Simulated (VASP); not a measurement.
Output of a VASP run:

### OSZICAR
```
...
DAV:   9    -0.399796657707E+02   -0.89663E-06   -0.69691E-06  1125   0.113E-02
  11 F= -.39979666E+02 E0= -.39979666E+02  d E =-.503331E-02
       N       E                     dE             d eps       ncg     rms          rms(c)
DAV:   1    -0.399969041205E+02   -0.17239E-01   -0.67880E-01  1020   0.519E+00    0.892E-01
DAV:   2    -0.399853200375E+02    0.11584E-01   -0.14793E-01  1142   0.216E+00    0.500E-01
DAV:   3    -0.399803262830E+02    0.49938E-02   -0.25475E-02  1127   0.702E-01    0.155E-01
DAV:   4    -0.399797084074E+02    0.61788E-03   -0.40643E-03  1006   0.344E-01    0.975E-02
DAV:   5    -0.399797305333E+02   -0.22126E-04   -0.18192E-04  1352   0.594E-02    0.604E-02
DAV:   6    -0.399797162806E+02    0.14253E-04   -0.10129E-04  1295   0.426E-02    0.780E-03
DAV:   7    -0.399797164517E+02   -0.17104E-06   -0.10091E-05  1039   0.172E-02    0.343E-03
DAV:   8    -0.399797174460E+02   -0.99432E-06   -0.87547E-07   758   0.607E-03
  12 F= -.39979717E+02 E0= -.39979717E+02  d E =-.508498E-02
       N       E                     dE             d eps       ncg     rms          rms(c)
DAV:   1    -0.400044511341E+02   -0.24735E-01   -0.76260E-01  1037   0.579E+00    0.108E+00
DAV:   2    -0.399885513163E+02    0.15900E-01   -0.20947E-01  1119   0.251E+00    0.594E-01
DAV:   3    -0.399809859903E+02    0.75653E-02   -0.39039E-02  1127   0.874E-01    0.177E-01
DAV:   4    -0.399800226898E+02    0.96330E-03   -0.58517E-03  1021   0.408E-01    0.868E-02
DAV:   5    -0.399800478846E+02   -0.25195E-04   -0.30287E-04  1293   0.761E-02    0.652E-02
DAV:   6    -0.399800333588E+02    0.14526E-04   -0.93315E-05  1317   0.461E-02    0.110E-02
DAV:   7    -0.399800323473E+02    0.10115E-05   -0.17461E-05  1037   0.200E-02    0.380E-03
DAV:   8    -0.399800339801E+02   -0.16328E-05   -0.19892E-06   859   0.756E-03    0.240E-03
DAV:   9    -0.399800340110E+02   -0.30883E-07   -0.66444E-07   629   0.452E-03
  13 F= -.39980034E+02 E0= -.39980034E+02  d E =-.316565E-03
       N       E                     dE             d eps       ncg     rms          rms(c)
DAV:   1    -0.399810223815E+02   -0.98840E-03   -0.30978E-02  1044   0.117E+00    0.217E-01
DAV:   2    -0.399803744131E+02    0.64797E-03   -0.82666E-03  1127   0.499E-01    0.118E-01
DAV:   3    -0.399800762892E+02    0.29812E-03   -0.15933E-03  1127   0.174E-01    0.360E-02
DAV:   4    -0.399800356148E+02    0.40674E-04   -0.24118E-04  1029   0.839E-02    0.181E-02
DAV:   5    -0.399800356983E+02   -0.83477E-07   -0.11721E-05  1173   0.150E-02    0.130E-02
DAV:   6    -0.399800342752E+02    0.14231E-05   -0.39210E-06   948   0.101E-02    0.225E-03
DAV:   7    -0.399800341113E+02    0.16389E-06   -0.78120E-07   545   0.493E-03
  14 F= -.39980034E+02 E0= -.39980034E+02  d E =-.316665E-03
       N       E                     dE             d eps       ncg     rms          rms(c)
DAV:   1    -0.399854122052E+02   -0.53779E-02   -0.25998E-01   992   0.309E+00    0.442E-01
DAV:   2    -0.399816905777E+02    0.37216E-02   -0.34474E-02  1208   0.101E+00    0.269E-01
DAV:   3    -0.399805090045E+02    0.11816E-02   -0.57561E-03  1079   0.353E-01    0.962E-02
DAV:   4    -0.399801972341E+02    0.31177E-03   -0.14821E-03  1144   0.196E-01    0.454E-02
DAV:   5    -0.399801949305E+02    0.23036E-05   -0.83787E-05  1219   0.408E-02    0.200E-02
DAV:   6    -0.399801939551E+02    0.97544E-06   -0.92129E-06  1130   0.134E-02
  15 F= -.39980194E+02 E0= -.39980194E+02  d E =-.159844E-03
```

**OUTCAR**
```
------------------------ aborting loop because EDIFF is reached ----------------------------------------
  FORCE on cell =-STRESS in cart. coord.  units (eV):
  Direction    XX          YY          ZZ          XY          YZ          ZX
  --------------------------------------------------------------------------------------
  Total       -0.0482873     -0.0482874     -0.0618177      0.0000000     -0.0000000      0.0000000
  in kB       -0.5485324     -0.5485326     -0.7022344      0.0000000     -0.0000000      0.0000000
  external PRESSURE =      -0.5997665 kB  Pullay stress =       0.0000000 kB
  volume of cell :      141.04
      direct lattice vectors                 reciprocal lattice vectors
     3.322772606  0.000000000  0.000000000     0.300953486  0.173755550 -0.000000000
    -1.661386303  2.877605921 -0.000000000    -0.000000000  0.347511100 -0.000000000
     0.000000000  0.000000000 14.750598979    -0.000000000  0.000000000  0.067793857
  FREE ENERGIE OF THE ION-ELECTRON SYSTEM (eV)
  ---------------------------------------------------
  free  energy   TOTEN  =       -39.9801939551 eV

  energy  without entropy=      -39.9801939551  energy(sigma->0) =      -39.98019396

 reached required accuracy - stopping structural energy minimisation
```
(Selected blocks of OUTCAR.)

POSCAR:
```
MoSe2
1
    3.3252463637     0.0000000000    -0.0000000000
   -1.6626231819     2.8797482592    -0.0000000000
    0.0000000000    -0.0000000000    14.0569564985
Mo Se
2 4
Direct
  0.6666670000   0.3333330000   0.7500000000
  0.3333330000   0.6666670000   0.2500000000
  0.6666670000   0.3333330000   0.3688167134
  0.3333330000   0.6666670000   0.8688167134
  0.3333330000   0.6666670000   0.6311832866
  0.6666670000   0.3333330000   0.1311832866
```

### Question
Write an INCAR and KPOINTS that could have produced this output.

### Answer
Several could match; the one computed here: the input of the run itself, PBE GGA, plane waves, VASP's PBE PAW potentials (set 64).

**INCAR**
```
# general
SYSTEM  = MoSe2
PREC    = Accurate
ENCUT   = 480
LREAL   = F
LASPH   = T

# electronic loop
EDIFF   = 1E-6
NELM    = 100
ALGO    = Normal
LMAXMIX = 4

# smearing
ISMEAR  = 0
SIGMA   = 0.05

# functional
GGA     = PE

# ions
IBRION  = 2
NSW     = 60
ISIF    = 3
EDIFFG  = -0.02

# output
LWAVE   = F
LCHARG  = F
```

File KPOINTS:
```
Automatic mesh
0
G
 7 7 2
0 0 0
```

POTCAR, in this order: Mo_sv Se (PBE.64 set). Program: vasp_std.

Energy and stress use the plane-wave basis of the starting cell. Without a dispersion term in the relaxation, distances and binding between the weakly bound layers, chains or molecules are unreliable, and so is what depends on them.

The compound is MoSe2 in the 2H layered structure. This run relaxes it. Symmetry was kept, so distortions that lower it aren't found. The start is the result of an earlier pass.
